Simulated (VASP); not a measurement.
Given:

```xyz
2
Lattice="0.0000 2.2900 2.2900 2.2900 0.0000 2.2900 2.2900 2.2900 0.0000" Properties=species:S:1:pos:R:3 pbc="T T T"
Zr     0.0000     0.0000     0.0000
N      2.2900     2.2900     2.2900
```
Cell charge -0.1.

Computed with PBE GGA, VASP's PBE PAW potentials (set 64) (plane waves; VASP). Settings: NELECT = 17.1, 520 eV cut-off, 12×12×12 Γ-centred mesh, Gaussian smearing of 0.050 eV, potentials Zr_sv N.

The cell is charged, with a uniform compensating background.

Task: Give the stress tensor in GPa (positive for a compressed cell).

Result: 
```
11.43   0.00   0.00
 0.00  11.43   0.00
 0.00   0.00  11.43
```
The pressure is its mean diagonal, 11.43 GPa.

The compound is ZrN in the rock salt structure. The cell was not relaxed at this level. The run is one of a series of settings (ISMEAR = 0, NELECT = 17.1, SIGMA = 0.05 against the base run), some of them coarse on purpose. The electron count is odd and the run is not spin-polarised, which forces a metal.
